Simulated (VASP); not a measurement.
SiH8N2F6: relaxation of cell and atoms with LDA

The system is SiH8N2F6.

```
CELL_PARAMETERS angstrom
0.00000 4.20000 4.20000
4.20000 0.00000 4.20000
4.20000 4.20000 0.00000
ATOMIC_POSITIONS crystal
Si 0.00000 0.00000 0.00000
F 0.79850 0.20150 0.20150
F 0.20150 0.79850 0.79850
F 0.20150 0.79850 0.20150
F 0.79850 0.20150 0.79850
F 0.20150 0.20150 0.79850
F 0.79850 0.79850 0.20150
N 0.25000 0.25000 0.25000
N 0.75000 0.75000 0.75000
H 0.17920 0.17920 0.17920
H 0.82080 0.82080 0.82080
H 0.46240 0.17920 0.17920
H 0.53760 0.82080 0.82080
H 0.17920 0.46240 0.17920
H 0.82080 0.53760 0.82080
H 0.17920 0.17920 0.46240
H 0.82080 0.82080 0.53760
```

The cell comes from a database or a generator and needn't be the stable form of this composition.

```json
{
 "Program": "VASP 6.6.1",
 "Task": "relaxation of cell and atoms",
 "Functional": "LDA",
 "Potentials or basis": "VASP PAW LDA potentials, release 64 (Si, F, N, H)",
 "Cutoff": "600 eV",
 "k mesh": "3 × 3 × 3",
 "Occupations": "gaussian, width 0.05 eV",
 "Spin": "no spin polarisation",
 "Further INCAR settings": "ALGO = Fast; EDIFF = 1e-06; IBRION = 2; EDIFFG = -0.01; NSW = 40; ISIF = 3"
}
```

The relaxed volume is 8.59 Å³/atom, the relaxed cell is a = 5.910 Å, b = 5.910 Å, c = 5.910 Å, α = 60.00°, β = 60.00°, γ = 60.00° and the space group after relaxing (to 0.05 Å) is Fm-3m (No. 225). The energy gained by relaxing is 0.5 meV/atom and the ionic steps are 9. The pressure after relaxing is 0.0 GPa. The largest force after relaxing is 0.009 eV/Å and the band gap on the k mesh is 7.19 eV, direct.

Forces on the atoms (eV/Å):
```
Si   0.000  0.000  0.000
F    0.002  0.000  0.000
F   -0.002  0.000  0.000
F    0.000  0.002  0.000
F    0.000 -0.002  0.000
F    0.000  0.000  0.002
F    0.000  0.000 -0.002
N    0.000  0.000  0.000
N    0.000  0.000  0.000
H    0.005  0.005  0.005
H   -0.005 -0.005 -0.005
H    0.005 -0.005 -0.005
H   -0.005  0.005  0.005
H   -0.005  0.005 -0.005
H    0.005 -0.005  0.005
H   -0.005 -0.005  0.005
H    0.005  0.005 -0.005
```

Step by step:
```tsv
step	energy change (eV)	largest force (eV/Å)	pressure (GPa)	volume (Å³)
1	0.0000	0.2505	0.08	148.18
2	-0.0007	0.2340	-0.97	148.27
3	-0.0064	0.0265	-0.46	148.22
4	-0.0070	0.0621	-0.06	147.75
5	-0.0071	0.0475	-0.10	147.82
6	-0.0077	0.0404	-0.08	147.51
7	-0.0087	0.0167	-0.05	146.57
8	-0.0076	0.0288	0.06	144.70
9	-0.0089	0.0087	0.03	145.98
```

Final structure:
```
CELL_PARAMETERS angstrom
0.00000 4.17917 4.17917
4.17917 0.00000 4.17917
4.17917 4.17917 0.00000
ATOMIC_POSITIONS crystal
Si 0.00000 0.00000 0.00000
F 0.79783 0.20217 0.20217
F 0.20217 0.79783 0.79783
F 0.20217 0.79783 0.20217
F 0.79783 0.20217 0.79783
F 0.20217 0.20217 0.79783
F 0.79783 0.79783 0.20217
N 0.25000 0.25000 0.25000
N 0.75000 0.75000 0.75000
H 0.17845 0.17845 0.17845
H 0.82155 0.82155 0.82155
H 0.46466 0.17845 0.17845
H 0.53534 0.82155 0.82155
H 0.17845 0.46466 0.17845
H 0.82155 0.53534 0.82155
H 0.17845 0.17845 0.46466
H 0.82155 0.82155 0.53534
```

Levels at points of the mesh, in eV from the valence-band top:
| k point | band 29 | band 30 | band 31 | band 32 | band 33 | band 34 | band 35 | band 36 |
| --- | --- | --- | --- | --- | --- | --- | --- | --- |
| (0.00, 0.00, 0.00) | -0.57 | 0.00 | 0.00 | 0.00 | 7.19 | 10.76 | 10.76 | 10.76 |

It took 2.8 min on 1 thread of Intel(R) Xeon(R) Platinum 8259CL CPU @ 2.50GHz (Skylake/Cascade Lake) (shared host), peak memory 0.27 GiB.

Caveat: the k mesh is coarse (spacing up to 0.43 Å⁻¹), so the values aren't converged. Expect the measured gap to be larger: semilocal functionals such as LDA lack the derivative discontinuity.
